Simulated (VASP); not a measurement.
Input of a VASP 6.6.1 run:

File INCAR:

```
SYSTEM = Ga2PN
PREC = Normal
ENCUT = 520
EDIFF = 1E-4
ISMEAR = 0
SIGMA = 0.15
LREAL = .False.
LASPH = .True.
NELM = 60
ALGO = Fast
ISIF = 3
LWAVE = .False.
LCHARG = .False.
GGA = PE
IBRION = 2
NSW = 24
EDIFFG = -0.08
KPAR = 2
```

File KPOINTS:

```
regular mesh
0
Gamma
  5 5 5
  0 0 0
```

File POSCAR:

```
Ga2PN
1.0
    1.7983063100      1.0382526300      5.8683019800
   -1.7983063100      1.0382526300      5.8683019800
    0.0000000000     -2.0765052600      5.8683019800
Ga P N
2 1 1
Direct
    0.7548509800      0.7548509800      0.7548509800
    0.2451490200      0.2451490200      0.2451490200
    0.5000000000      0.5000000000      0.5000000000
    0.0000000000      0.0000000000      0.0000000000
```

Potentials or basis: VASP PAW PBE potentials, release 64 (Ga_d, P, N).

The run is started by

```sh
$ cat potpaw_PBE.64/Ga_d/POTCAR potpaw_PBE.64/P/POTCAR potpaw_PBE.64/N/POTCAR > POTCAR
$ mpirun -np 2 vasp_std > vasp.out
```

(1) Predict the relaxed cell.

(2) Predict the relaxed volume.

## Answers

(1) a = 6.168 Å, b = 6.168 Å, c = 6.168 Å, α = 30.44°, β = 30.44°, γ = 30.44°.

(2) 13.34 Å³/atom.

Caveat: the k mesh is coarse (spacing up to 0.41 Å⁻¹), so the values aren't converged; the volume moved by over 15 % at a fixed basis, so the end points are rough.

Run time: the PBE cell relaxation behind this (4 atoms in its input) needed 1.8 min (wall time) on 2 MPI ranks of Intel Xeon Platinum 8375C (Ice Lake). The host was shared, so the time is rough.
